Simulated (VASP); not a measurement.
All values below come from PBE GGA, VASP's PBE PAW potentials (set 64) (plane waves; VASP).

Input for VASP

**INCAR**
```
# general
SYSTEM =NbN
PREC   =Accurate
ENCUT  =400
LREAL  =F
LASPH  =T

# electronic loop
EDIFF  =1E-6
NELM   =100
ALGO   =Normal
LMAXMIX=4

# smearing
ISMEAR =-1
SIGMA  =0.1

# functional
GGA    =PE

# ions
ISIF   =2

# output
LWAVE  =F
LCHARG =F
```

File POSCAR:
```
NbN
1
    0.0000000000     2.2113190000     2.2113190000
    2.2113190000     0.0000000000     2.2113190000
    2.2113190000     2.2113190000     0.0000000000
Nb N
1 1
Direct
  0.5000000000   0.5000000000   0.5000000000
  0.0000000000   0.0000000000   0.0000000000
```

KPOINTS:
```
Automatic mesh
0
G
 1 1 1
```

POTCAR, in this order: Nb_sv N (PBE.64 set). Program: vasp_std.

Output

OUTCAR:
```
 ion  position               nearest neighbor table
   1  0.500  0.500  0.500-   2 2.21   2 2.21   2 2.21   2 2.21   2 2.21   2 2.21
   2  0.000  0.000  0.000-   1 2.21   1 2.21   1 2.21   1 2.21   1 2.21   1 2.21
  LATTYP: Found a face centered cubic cell.
 ALAT       =     4.4226380000
 Subroutine PRICEL returns:
 Original cell was already a primitive cell.
 Subroutine GETGRP returns: Found 48 space group operations
The static configuration has the point symmetry O_h .
The dynamic configuration has the point symmetry O_h .
 Subroutine INISYM returns: Found 48 space group operations
 Subroutine IBZKPT returns following result:
 Found      1 irreducible k-points:

 Following reciprocal coordinates:
            Coordinates               Weight
  0.000000  0.000000  0.000000      1.000000
   k-points           NKPTS =      1   k-points in BZ     NKDIM =      1   number of bands    NBANDS=     13
   number of dos      NEDOS =    301   number of ions     NIONS =      2
   total plane-waves  NPLWV =   8000
   dimension x,y,z NGX =    20 NGY =   20 NGZ =   20
   dimension x,y,z NGXF=    40 NGYF=   40 NGZF=   40
   ions per type =               1   1
   PREC   = accura    normal or accurate (medium, high low for compatibility)
   ISTART =      0    job   : 0-new  1-cont  2-samecut
...
```

File OSZICAR:
```
       N       E                     dE             d eps       ncg     rms          rms(c)
DAV:   1     0.155227442640E+03    0.15523E+03   -0.10043E+04    26   0.124E+03
DAV:   2    -0.102122994244E+01   -0.15625E+03   -0.14967E+03    31   0.413E+02
DAV:   3    -0.123449251953E+02   -0.11324E+02   -0.10990E+02    52   0.896E+01
DAV:   4    -0.125555827888E+02   -0.21066E+00   -0.18514E+00    34   0.833E+00
DAV:   5    -0.125675799968E+02   -0.11997E-01   -0.11898E-01    44   0.195E+00    0.162E+01
DAV:   6    -0.793367315525E+01    0.46339E+01   -0.37906E+01    31   0.420E+01    0.201E+01
DAV:   7    -0.569999701517E+01    0.22337E+01   -0.86988E+00    26   0.229E+01    0.100E+01
DAV:   8    -0.359565695501E+01    0.21043E+01   -0.14145E+00    26   0.899E+00    0.751E+00
DAV:   9    -0.603165040755E+01   -0.24360E+01   -0.22988E+00    31   0.115E+01    0.173E+01
DAV:  10    -0.448016642887E+01    0.15515E+01   -0.47258E-01    34   0.510E+00    0.160E+01
DAV:  11    -0.429151475862E+01    0.18865E+00   -0.78942E-03    31   0.900E-01    0.157E+01
DAV:  12    -0.367286616685E+01    0.61865E+00   -0.34175E-02    26   0.127E+00    0.128E+01
DAV:  13    -0.361388307694E+01    0.58983E-01   -0.44291E-01    26   0.455E+00    0.781E+00
DAV:  14    -0.325007200201E+01    0.36381E+00   -0.12486E-01    34   0.272E+00    0.348E+00
DAV:  15    -0.333540865600E+01   -0.85337E-01   -0.10026E-02    31   0.106E+00    0.566E+00
DAV:  16    -0.323477007098E+01    0.10064E+00   -0.18085E-02    26   0.751E-01    0.262E+00
DAV:  17    -0.321690693293E+01    0.17863E-01   -0.28138E-03    31   0.470E-01    0.791E-01
DAV:  18    -0.322082077679E+01   -0.39138E-02   -0.42874E-04    26   0.144E-01    0.142E+00
DAV:  19    -0.321795501460E+01    0.28658E-02   -0.16619E-04    26   0.922E-02    0.966E-01
DAV:  20    -0.321649008194E+01    0.14649E-02   -0.15597E-04    44   0.722E-02    0.594E-01
DAV:  21    -0.321609768276E+01    0.39240E-03   -0.17076E-05    31   0.311E-02    0.439E-01
DAV:  22    -0.321566459398E+01    0.43309E-03   -0.70787E-05    26   0.455E-02    0.135E-01
DAV:  23    -0.321563185717E+01    0.32737E-04   -0.11345E-05    37   0.209E-02    0.587E-02
DAV:  24    -0.321563712939E+01   -0.52722E-05   -0.32256E-07    13   0.503E-03    0.724E-02
DAV:  25    -0.321562804136E+01    0.90880E-05   -0.82150E-06    26   0.204E-02    0.423E-02
DAV:  26    -0.321562373276E+01    0.43086E-05   -0.93155E-07    13   0.793E-03    0.568E-03
DAV:  27    -0.321562366683E+01    0.65930E-07   -0.15357E-07    13   0.475E-03
   1 F= -.32156237E+01 E0= -.28545158E+01  d E =-.722216E+00
```

**OUTCAR**
```
------------------------ aborting loop because EDIFF is reached ----------------------------------------
  FORCE on cell =-STRESS in cart. coord.  units (eV):
  Direction    XX          YY          ZZ          XY          YZ          ZX
  --------------------------------------------------------------------------------------
  Total       14.1170165     14.1170165     14.1170165      0.0000000     -0.0000000      0.0000000
  in kB     1045.8497985   1045.8497985   1045.8497985      0.0000000     -0.0000000      0.0000000
  external PRESSURE =    1045.8497985 kB  Pullay stress =       0.0000000 kB
  volume of cell :       21.63
      direct lattice vectors                 reciprocal lattice vectors
     0.000000000  2.211319000  2.211319000    -0.226109394  0.226109394  0.226109394
     2.211319000  0.000000000  2.211319000     0.226109394 -0.226109394  0.226109394
     2.211319000  2.211319000  0.000000000     0.226109394  0.226109394 -0.226109394
  FREE ENERGIE OF THE ION-ELECTRON SYSTEM (eV)
  ---------------------------------------------------
  free  energy   TOTEN  =        -3.2156236668 eV

  energy  without entropy=       -2.4934079109  energy(sigma->0) =       -2.85451579
```
(Selected blocks of OUTCAR.)

At this cut-off the stress carries a Pulay error, which pulls relaxed volumes low.

The structure comes from a computed database's NbN entry; how it stands against other phases isn't given here. The cell was not relaxed at this level. The k-mesh is coarse (spacing up to 2.46 per Å, 2π included), so the numbers may not be converged in it. The run is one of a series of settings (KPOINTS 1×1×1 Γ-centred mesh against the base run), some of them coarse on purpose.
